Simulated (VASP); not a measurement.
Level of theory: PBEsol GGA, VASP's PBE PAW potentials (set 64) (plane waves; VASP).

The input files of a VASP run:

### INCAR
```
ISIF = 3   # ions, shape and volume
ALGO = Normal
GGA = PS
IBRION = 2   # conjugate gradients
EDIFF = 1E-6   # SCF stop (eV)
PREC = Accurate
LCHARG = F
ENCUT = 500   # plane-wave cut-off (eV)
EDIFFG = -0.02   # ionic stop
SIGMA = 0.1
ISMEAR = 1
LASPH = T   # aspherical one-centre terms
NELM = 100
PSTRESS = 100   # kbar
SYSTEM = TiS2
LMAXMIX = 4   # l cut-off of mixed one-centre charges
LREAL = F   # projection in real space or not
NSW = 40   # most ionic steps
LWAVE = F
```

POSCAR:
```
TiS2
1.0
  1.6119583205  -2.7919944296   0.0000000000
  1.6119583205   2.7919944296   0.0000000000
  0.0000000000   0.0000000000   5.1774116352
Ti S
1 2
Cartesian
  1.6119583205   2.7919944296   0.0000000000
  1.6119583205   0.9306666712   1.4491679844
  1.6119583205  -0.9306666712   3.7282436508
```

File KPOINTS:
```
Automatic mesh
0
Gamma
11 11 6
0 0 0
```

POTCAR, in this order: Ti_sv S (PBE.64 set). Program: vasp_std.

The resulting files:

### OUTCAR
```
 ion  position               nearest neighbor table
   1  0.000  0.000  0.000-   2 2.36   3 2.36   3 2.36   2 2.36   3 2.36   2 2.36
   2  0.333  0.667  0.280-   1 2.36   1 2.36   1 2.36
   3  0.667  0.333  0.720-   1 2.36   1 2.36   1 2.36
  LATTYP: Found a hexagonal cell.
 ALAT       =     3.2239172635
 C/A-ratio  =     1.6059381219
 Subroutine PRICEL returns:
 Original cell was already a primitive cell.
 Subroutine GETGRP returns: Found 12 space group operations
The static configuration has the point symmetry D_3d.
The dynamic configuration has the point symmetry D_3d.
 Subroutine INISYM returns: Found 12 space group operations
 Subroutine IBZKPT returns following result:
 Found     84 irreducible k-points:

 Following reciprocal coordinates:
            Coordinates               Weight
  0.000000  0.000000  0.000000      1.000000
  0.090909  0.000000  0.000000      6.000000
  0.181818  0.000000  0.000000      6.000000
  0.272727  0.000000  0.000000      6.000000
  0.363636  0.000000  0.000000      6.000000
  0.454545  0.000000  0.000000      6.000000
  0.090909  0.090909  0.000000      6.000000
...
```

File OSZICAR:
```
       N       E                     dE             d eps       ncg     rms          rms(c)
DAV:   1     0.209102515769E+03    0.20910E+03   -0.11937E+04  2688   0.153E+03
DAV:   2    -0.231202684472E+01   -0.21141E+03   -0.20905E+03  2880   0.401E+02
DAV:   3    -0.232395240509E+02   -0.20927E+02   -0.20317E+02  4048   0.110E+02
DAV:   4    -0.238273456064E+02   -0.58782E+00   -0.58766E+00  3440   0.192E+01
DAV:   5    -0.238465341786E+02   -0.19189E-01   -0.19188E-01  4272   0.308E+00    0.171E+01
DAV:   6    -0.218774868838E+02    0.19690E+01   -0.34173E+01  3472   0.504E+01    0.103E+01
DAV:   7    -0.211165335056E+02    0.76095E+00   -0.15836E+01  3696   0.296E+01    0.616E+00
DAV:   8    -0.209538687377E+02    0.16266E+00   -0.23448E+00  3464   0.131E+01    0.214E+00
DAV:   9    -0.209363194349E+02    0.17549E-01   -0.17323E-01  3488   0.385E+00    0.645E-01
DAV:  10    -0.209361168981E+02    0.20254E-03   -0.14536E-02  3200   0.118E+00    0.263E-01
DAV:  11    -0.209365657572E+02   -0.44886E-03   -0.45609E-03  3680   0.556E-01    0.197E-01
DAV:  12    -0.209361972167E+02    0.36854E-03   -0.15541E-03  3696   0.302E-01    0.640E-02
DAV:  13    -0.209361860511E+02    0.11166E-04   -0.17217E-04  3560   0.110E-01    0.214E-02
DAV:  14    -0.209361839129E+02    0.21382E-05   -0.10288E-05  3080   0.244E-02    0.742E-03
DAV:  15    -0.209361842382E+02   -0.32528E-06   -0.49284E-07  1808   0.588E-03
   1 F= -.18027474E+02 E0= -.18027420E+02  d E =-.180275E+02
```

OUTCAR:
```
------------------------ aborting loop because EDIFF is reached ----------------------------------------
  FORCE on cell =-STRESS in cart. coord.  units (eV):
  Direction    XX          YY          ZZ          XY          YZ          ZX
  --------------------------------------------------------------------------------------
  Total        2.9083159      2.9083174      2.9042968     -0.0000000      0.0000000     -0.0000000
  in kB       99.9864431     99.9864946     99.8482664     -0.0000000      0.0000000     -0.0000000
  external PRESSURE =      -0.0595986 kB  Pullay stress =     100.0000000 kB
  volume of cell :       46.60
      direct lattice vectors                 reciprocal lattice vectors
     1.611958321 -2.791994430  0.000000000     0.310181717 -0.179083452  0.000000000
     1.611958321  2.791994430  0.000000000     0.310181717  0.179083452  0.000000000
     0.000000000  0.000000000  5.177411635     0.000000000  0.000000000  0.193146705
  FREE ENERGIE OF THE ION-ELECTRON SYSTEM (eV)
  ---------------------------------------------------
  free  energy   TOTEN  =       -20.9361842382 eV

  energy  without entropy=      -20.9360225700  energy(sigma->0) =      -20.93613035
  enthalpy is  TOTEN    =       -18.0274739675 eV   P V=        2.9087102706

 reached required accuracy - stopping structural energy minimisation
```
(Selected blocks of OUTCAR.)

OUTCAR:
```
 val. band max:        7.9018430953   @ k =   0.0000   0.0909   0.1667

 cond. band min:       7.9452961401   @ k =   0.0000   0.3636   0.1667


 Fermi energy:         7.9294799092

 k-point     1 :       0.0000    0.0000    0.0000
  band No.  band energies     occupation
      1     -48.9788      2.00000
      2     -25.3705      2.00000
      3     -25.2721      2.00000
      4     -25.2721      2.00000
      5      -7.0007      2.00000
      6      -4.2577      2.00000
      7       1.2825      2.00000
      8       5.2074      2.00000
      9       5.2074      2.00000
     10       8.4453     -0.00000
     11       8.4453     -0.00000
     12       8.6711     -0.00000
     13       8.6711     -0.00000
     14       8.6949     -0.00000
     15       8.7282     -0.00000
     16      11.4073      0.00000

 k-point     2 :       0.0909    0.0000    0.0000
  band No.  band energies     occupation
      1     -48.9767      2.00000
      2     -25.3663      2.00000
      3     -25.2920      2.00000
      4     -25.2765      2.00000
      5      -6.8760      2.00000
      6      -4.2349      2.00000
      7       1.4297      2.00000
      8       4.9852      2.00000
      9       5.2423      2.00000
     10       7.4002      2.00000
     11       7.8157      2.06830
     12       8.4629     -0.00000
     13       8.6313     -0.00000
     14       9.1634     -0.00000
     15       9.1897     -0.00000
     16      11.4744      0.00000

 k-point     3 :       0.1818    0.0000    0.0000
  band No.  band energies     occupation
      1     -48.9709      2.00000
      2     -25.3555      2.00000
      3     -25.3445      2.00000
      4     -25.2882      2.00000
      5      -6.5162      2.00000
      6      -4.1766      2.00000
      7       1.8502      2.00000
      8       4.4566      2.00000
      9       5.3216      2.00000
     10       5.8909      2.00000
     11       7.1329      2.00000
     12       7.6938      2.00429
     13       8.4758     -0.00000
...
```

Without a dispersion term in the relaxation, distances and binding between the weakly bound layers, chains or molecules are unreliable, and so is what depends on them.

The compound is TiS2 in the 1T layered structure. It was relaxed first under an external pressure of 10 GPa.
